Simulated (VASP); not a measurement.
A convergence study with VASP on CoH (space group Fm-3m): one setting is varied, all else stays as given below, so the limit is that of these other settings. Each run relaxes cell and ions from the cell shown.

```xyz
2
Lattice="0.0000 1.8430 1.8430 1.8430 0.0000 1.8430 1.8430 1.8430 0.0000" Properties=species:S:1:pos:R:3 pbc="T T T"
Co     0.0000     0.0000     0.0000
H      1.8430     1.8430     1.8430
```

Method: PBEsol GGA, VASP's PBE PAW potentials (set 64) (plane waves; VASP). The tightest run used: 550 eV cut-off, 22×22×22 Γ-centred mesh, first-order Methfessel-Paxton smearing of 0.10 eV, potentials Co H.

```
setting     relaxed volume (Å³/atom)  E (eV/atom)  moment (μB)  irreducible k-points
----------  ------------------------  -----------  -----------  --------------------
2×2×2 mesh                     6.663      -5.0975        2.000                     3
3×3×3 mesh                     6.105      -5.5391        1.111                     4
4×4×4 mesh                     6.031      -5.5707        0.880                     8
```

**Question.** These are the cheaper rows. Estimate the results at 22×22×22 mesh, and how far the last row shown lies from them.

**Answer.** 
| quantity | tightest run | last row shown is off by |
|---|---|---|
| relaxed volume (Å³/atom) | 6.070 | -0.039 |
| E (eV/atom) | -5.5798 | 0.0091 |
| moment (μB) | 1.130 | -0.250 |

The structure comes from a computed database's CoH entry (Fm-3m); how it stands against other phases isn't given here.
